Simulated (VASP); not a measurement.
These are modified Becke-Johnson potential (mBJ), VASP's PBE PAW potentials (set 64) (plane waves; VASP) values and carry that method's errors.

A VASP calculation is set up with these files.

File KPOINTS:
```
Automatic mesh
0
Gamma
8 8 8
0 0 0
```

### KPOINTS_OPT
```
k-points along high-symmetry lines
11
Line-mode
Reciprocal
  0.000000   0.000000   0.000000 ! GAMMA
  0.500000   0.000000   0.500000 ! X

  0.500000   0.000000   0.500000 ! X
  0.625000   0.250000   0.625000 ! U

  0.375000   0.375000   0.750000 ! K
  0.000000   0.000000   0.000000 ! GAMMA

  0.000000   0.000000   0.000000 ! GAMMA
  0.500000   0.500000   0.500000 ! L

  0.500000   0.500000   0.500000 ! L
  0.500000   0.250000   0.750000 ! W

  0.500000   0.250000   0.750000 ! W
  0.500000   0.000000   0.500000 ! X
```

**POSCAR**
```
EuO
1
    0.0000000000     2.4888842370     2.4888842370
    2.4888842370     0.0000000000     2.4888842370
    2.4888842370     2.4888842370     0.0000000000
Eu O
1 1
Direct
  0.0000000000   0.0000000000   0.0000000000
  0.5000000000   0.5000000000   0.5000000000
```

### INCAR
```
SYSTEM = EuO
PREC = Accurate
ENCUT = 520
EDIFF = 1E-6
NELM = 200
ALGO = Normal
LREAL = .FALSE.
LASPH = .TRUE.
ISMEAR = 0
SIGMA = 0.05
METAGGA = MBJ
LMIXTAU = .TRUE.
LMAXMIX = 6
LWAVE = .FALSE.
LCHARG = .FALSE.
ISIF = 0
```

POTCAR, in this order: Eu_2 O (PBE.64 set). Program: vasp_std. Read from the step before: WAVECAR.

The resulting files:

### OUTCAR
```
 ion  position               nearest neighbor table
   1  0.000  0.000  0.000-   2 2.49   2 2.49   2 2.49   2 2.49   2 2.49   2 2.49
   2  0.500  0.500  0.500-   1 2.49   1 2.49   1 2.49   1 2.49   1 2.49   1 2.49
  LATTYP: Found a face centered cubic cell.
 ALAT       =     4.9777684740
 Subroutine PRICEL returns:
 Original cell was already a primitive cell.
 Subroutine GETGRP returns: Found 48 space group operations
The static configuration has the point symmetry O_h .
The dynamic configuration has the point symmetry O_h .
 Subroutine INISYM returns: Found 48 space group operations
 Subroutine IBZKPT returns following result:
 Found     29 irreducible k-points:

 Following reciprocal coordinates:
            Coordinates               Weight
  0.000000  0.000000  0.000000      1.000000
  0.125000  0.000000  0.000000      8.000000
  0.250000  0.000000  0.000000      8.000000
  0.375000  0.000000  0.000000      8.000000
  0.500000  0.000000  0.000000      4.000000
  0.125000  0.125000  0.000000      6.000000
  0.250000  0.125000  0.000000     24.000000
  0.375000  0.125000  0.000000     24.000000
  0.500000  0.125000  0.000000     24.000000
...
```

**OSZICAR**
```
       N       E                     dE             d eps       ncg     rms          rms(c)
DAV:   1     0.534371736564E+03    0.53437E+03   -0.13098E+00   774   0.135E+01    0.145E+00
DAV:   2     0.534016879049E+03   -0.35486E+00   -0.22301E+00   752   0.185E+01    0.287E+00
DAV:   3     0.533496803995E+03   -0.52008E+00   -0.46093E-01   955   0.579E+00    0.463E+00
DAV:   4     0.533286802366E+03   -0.21000E+00   -0.11102E-02   941   0.120E+00    0.501E+00
DAV:   5     0.535289937386E+03    0.20031E+01   -0.17585E+00  1007   0.109E+01    0.740E-01
DAV:   6     0.535247220255E+03   -0.42717E-01   -0.77307E-02   955   0.318E+00    0.477E-01
DAV:   7     0.535328018561E+03    0.80798E-01   -0.73850E-03   786   0.914E-01    0.353E-01
DAV:   8     0.535577733330E+03    0.24971E+00   -0.20936E-02   664   0.192E+00    0.230E-01
DAV:   9     0.535671793414E+03    0.94060E-01   -0.37834E-03   964   0.869E-01    0.140E-01
DAV:  10     0.535820131831E+03    0.14834E+00   -0.21065E-03  1040   0.612E-01    0.178E-01
DAV:  11     0.535747631312E+03   -0.72501E-01   -0.44076E-03   656   0.845E-01    0.622E-02
DAV:  12     0.535819476414E+03    0.71845E-01   -0.14870E-03   983   0.454E-01    0.127E-01
DAV:  13     0.535773005092E+03   -0.46471E-01   -0.10102E-03   890   0.322E-01    0.328E-02
DAV:  14     0.535749308155E+03   -0.23697E-01   -0.41349E-04   970   0.276E-01    0.245E-02
DAV:  15     0.535744756233E+03   -0.45519E-02   -0.41568E-05   986   0.556E-02    0.261E-02
DAV:  16     0.535743214422E+03   -0.15418E-02   -0.35727E-06   721   0.201E-02    0.227E-02
DAV:  17     0.535734199121E+03   -0.90153E-02   -0.19823E-05  1024   0.515E-02    0.480E-03
DAV:  18     0.535731452621E+03   -0.27465E-02   -0.60535E-06   989   0.276E-02    0.718E-04
DAV:  19     0.535731589344E+03    0.13672E-03   -0.12400E-07   340   0.550E-03    0.861E-04
DAV:  20     0.535730557421E+03   -0.10319E-02   -0.10654E-07   331   0.687E-03    0.724E-04
DAV:  21     0.535730730978E+03    0.17356E-03   -0.51691E-08   328   0.394E-03    0.377E-04
DAV:  22     0.535730722223E+03   -0.87545E-05   -0.22459E-08   328   0.293E-03    0.371E-04
DAV:  23     0.535730966697E+03    0.24447E-03   -0.20571E-08   328   0.286E-03    0.259E-04
DAV:  24     0.535730813590E+03   -0.15311E-03   -0.15842E-08   328   0.233E-03    0.284E-04
DAV:  25     0.535730829447E+03    0.15857E-04   -0.88100E-09   328   0.182E-03    0.162E-04
DAV:  26     0.535730843223E+03    0.13776E-04   -0.52862E-09   328   0.129E-03    0.252E-04
DAV:  27     0.535730855758E+03    0.12535E-04   -0.30576E-09   328   0.101E-03    0.197E-04
DAV:  28     0.535730855088E+03   -0.67025E-06   -0.17024E-09   328   0.796E-04
   1 F= 0.53573086E+03 E0= 0.53573086E+03  d E =-.184240E-12
       N       E                     dE             ncg
       N       E                     dE             ncg
       N       E                     dE             ncg
```

### OUTCAR
```
------------------------ aborting loop because EDIFF is reached ----------------------------------------
  volume of cell :       30.84
      direct lattice vectors                 reciprocal lattice vectors
     0.000000000  2.488884237  2.488884237    -0.200893233  0.200893233  0.200893233
     2.488884237  0.000000000  2.488884237     0.200893233 -0.200893233  0.200893233
     2.488884237  2.488884237  0.000000000     0.200893233  0.200893233 -0.200893233
  FREE ENERGIE OF THE ION-ELECTRON SYSTEM (eV)
  ---------------------------------------------------
  free  energy   TOTEN  =       535.7308550876 eV

  energy  without entropy=      535.7308550876  energy(sigma->0) =      535.73085509

     CMBJ =    1.0000

     CMBJA=   -0.0120

     CMBJB=    1.0230

     CMBJE=    0.5000

    CMBJ =    1.4075
```
(Selected blocks of OUTCAR.)

OUTCAR:
```
 val. band max:        2.5715166128   @ k =   0.5000   0.5000   0.0000

 cond. band min:       7.2436776518   @ k =   0.5000   0.5000   0.0000


 Fermi energy:         2.7985736324

 k-point     1 :       0.0000    0.0000    0.0000
  band No.  band energies     occupation
      1     -14.0591      2.00000
      2     -11.1432      2.00000
      3     -11.1432      2.00000
      4     -11.1432      2.00000
      5       2.4282      2.00000
      6       2.4282      2.00000
      7       2.4283      2.00000
      8       9.3621      0.00000
      9      10.0599      0.00000
     10      10.0599      0.00000
     11      10.0599      0.00000

 k-point     2 :       0.1250    0.0000    0.0000
  band No.  band energies     occupation
      1     -14.2836      2.00000
      2     -11.1560      2.00000
      3     -11.1560      2.00000
      4     -10.9829      2.00000
      5       2.0820      2.00000
      6       2.2075      2.00000
      7       2.2076      2.00000
      8       9.9643      0.00000
      9      10.1026      0.00000
     10      10.3924      0.00000
     11      10.3925      0.00000

 k-point     3 :       0.2500    0.0000    0.0000
  band No.  band energies     occupation
      1     -14.7486      2.00000
      2     -11.1864      2.00000
      3     -11.1863      2.00000
      4     -10.6729      2.00000
      5       1.3771      2.00000
      6       1.7322      2.00000
      7       1.7323      2.00000
      8      10.1178      0.00000
      9      11.3038      0.00000
     10      11.3039      0.00000
     11      11.7487      0.00000

 k-point     4 :       0.3750    0.0000    0.0000
  band No.  band energies     occupation
      1     -15.1468      2.00000
      2     -11.2162      2.00000
      3     -11.2161      2.00000
      4     -10.4294      2.00000
      5       0.7841      2.00000
      6       1.3163      2.00000
      7       1.3164      2.00000
      8      10.5526      0.00000
      9      12.4437      0.00000
...
```

The 4f electrons are frozen in the core of the lanthanide potential, so 4f levels, which can set the real gap, and their magnetism are missing. mBJ is a potential without an energy functional, so only the levels count.

The compound is EuO in the rock salt structure. It was relaxed first, which changed the volume by -9 %. The cell's shape comes from a PBE relaxation.
